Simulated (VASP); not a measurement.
These are LDA (Ceperley-Alder, Perdew-Zunger), VASP's LDA PAW potentials (set 64) (plane waves; VASP) values and carry that method's errors.

The input files of a VASP run:

INCAR:
```
ALGO = Normal
EDIFF = 1E-6
EDIFFG = -0.02
ENCUT = 500
IBRION = 2
ISIF = 3
ISMEAR = 1
LASPH = .TRUE.
LCHARG = .FALSE.
LMAXMIX = 4
LREAL = .FALSE.
LWAVE = .FALSE.
NELM = 100
NSW = 40
PREC = Accurate
SIGMA = 0.1
SYSTEM = ZrSe2
```

KPOINTS:
```
K-points
0
Gamma
10 10 5
```

### POSCAR
```
ZrSe2
1
    1.8477691216    -3.2004302135    -0.0000000000
    1.8477691216     3.2004302135     0.0000000000
    0.0000000000     0.0000000000     5.9422252398
Zr Se
1 2
Direct
  0.0000000000   0.0000000000   0.0000000000
  0.3333330000   0.6666670000   0.2668880832
  0.6666670000   0.3333330000   0.7331119168
```

POTCAR, in this order: Zr_sv Se (LDA.64 set). Program: vasp_std.

The run wrote:

### OSZICAR
```
       N       E                     dE             d eps       ncg     rms          rms(c)
DAV:   1     0.169530783705E+03    0.16953E+03   -0.11678E+04  1856   0.134E+03
DAV:   2    -0.135800796579E+02   -0.18311E+03   -0.18098E+03  2496   0.305E+02
DAV:   3    -0.228824025714E+02   -0.93023E+01   -0.92608E+01  3160   0.640E+01
DAV:   4    -0.231233713905E+02   -0.24097E+00   -0.24091E+00  2480   0.864E+00
DAV:   5    -0.231274141527E+02   -0.40428E-02   -0.40426E-02  2896   0.921E-01    0.150E+01
DAV:   6    -0.217586501424E+02    0.13688E+01   -0.68740E+00  2232   0.138E+01    0.631E+00
DAV:   7    -0.216688943417E+02    0.89756E-01   -0.54732E-01  2208   0.431E+00    0.290E+00
DAV:   8    -0.216575900274E+02    0.11304E-01   -0.10945E-01  2624   0.192E+00    0.529E-01
DAV:   9    -0.216565468506E+02    0.10432E-02   -0.15296E-02  2280   0.944E-01    0.216E-01
DAV:  10    -0.216565129017E+02    0.33949E-04   -0.26523E-03  2816   0.300E-01    0.940E-02
DAV:  11    -0.216564497740E+02    0.63128E-04   -0.55340E-04  2304   0.128E-01    0.257E-02
DAV:  12    -0.216564486718E+02    0.11022E-05   -0.45005E-05  2416   0.454E-02    0.462E-03
DAV:  13    -0.216564477689E+02    0.90292E-06   -0.53391E-06  2336   0.118E-02
   1 F= -.21656448E+02 E0= -.21656217E+02  d E =-.216564E+02
```

**OUTCAR**
```
------------------------ aborting loop because EDIFF is reached ----------------------------------------
  FORCE on cell =-STRESS in cart. coord.  units (eV):
  Direction    XX          YY          ZZ          XY          YZ          ZX
  --------------------------------------------------------------------------------------
  Total        0.0192483      0.0192483      0.0217837      0.0000000     -0.0000000      0.0000000
  in kB        0.4388008      0.4388009      0.4966003      0.0000000     -0.0000000      0.0000000
  external PRESSURE =       0.4580674 kB  Pullay stress =       0.0000000 kB
  volume of cell :       70.28
      direct lattice vectors                 reciprocal lattice vectors
     1.847769122 -3.200430213  0.000000000     0.270596577 -0.156228996  0.000000000
     1.847769122  3.200430213  0.000000000     0.270596577  0.156228996  0.000000000
     0.000000000  0.000000000  5.942225240     0.000000000  0.000000000  0.168287125
  FREE ENERGIE OF THE ION-ELECTRON SYSTEM (eV)
  ---------------------------------------------------
  free  energy   TOTEN  =       -21.6564477689 eV

  energy  without entropy=      -21.6557553563  energy(sigma->0) =      -21.65621696

 reached required accuracy - stopping structural energy minimisation
```
(Selected blocks of OUTCAR.)

The compound is ZrSe2 in the 1T layered structure. It was relaxed first, which changed the volume by -7 %.
